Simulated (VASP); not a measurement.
Level of theory: PBEsol GGA, VASP's PBE PAW potentials (set 64) (plane waves; VASP).

VASP input:

KPOINTS:
```
Automatic mesh
0
Gamma
 8 8 8
```

### POSCAR
```
AuAl2
1
    0.0000000000     3.0000000000     3.0000000000
    3.0000000000     0.0000000000     3.0000000000
    3.0000000000     3.0000000000     0.0000000000
Al Au
2 1
Direct
  0.2500000000   0.2500000000   0.2500000000
  0.7500000000   0.7500000000   0.7500000000
  0.0000000000   0.0000000000   0.0000000000
```

### INCAR
```
ALGO=Normal
EDIFF=1E-6
EDIFFG=-0.02
ENCUT=400
GGA=PS
IBRION=2
ISIF=3
ISMEAR=1
LASPH=.True.
LCHARG=.False.
LMAXMIX=6
LREAL=.False.
LWAVE=.False.
NELM=100
NSW=60
PREC=Accurate
SIGMA=0.1
SYSTEM=AuAl2
```

POTCAR, in this order: Al Au (PBE.64 set). Program: vasp_std.

Unless said otherwise, spin-orbit coupling is left out, though it shifts the bands of the heavy elements here.

**Question.** Predict the energy per atom (σ→0), volume per atom, band gap (on the k-mesh).

**Answer.** 
| Item | Result |
|---|---|
| energy per atom (σ→0) | -4494 meV/atom |
| band gap (on the k-mesh) | none (metal, semimetal or under 0.01 eV) |
| volume per atom | 17.95 Å³/atom |

**OSZICAR**
```
...
   1 F= -.13482237E+02 E0= -.13481746E+02  d E =-.134822E+02
       N       E                     dE             d eps       ncg     rms          rms(c)
DAV:   1    -0.134839398383E+02   -0.17028E-02   -0.23664E-02   756   0.176E+00    0.266E-01
DAV:   2    -0.134823127126E+02    0.16271E-02   -0.69287E-03   760   0.101E+00    0.827E-02
DAV:   3    -0.134822852629E+02    0.27450E-04   -0.15124E-04   724   0.128E-01    0.437E-02
DAV:   4    -0.134822738306E+02    0.11432E-04   -0.41548E-05   752   0.387E-02    0.749E-03
DAV:   5    -0.134822735330E+02    0.29763E-06   -0.49396E-06   712   0.263E-02
   2 F= -.13482274E+02 E0= -.13481820E+02  d E =-.364157E-04
```

The compound is AuAl2 in the fluorite structure. This run relaxes it. Symmetry was kept, so distortions that lower it aren't found. The start is a generated cell with a rounded lattice constant of 6 Å. The electron count is odd and the run is not spin-polarised, which forces a metal.
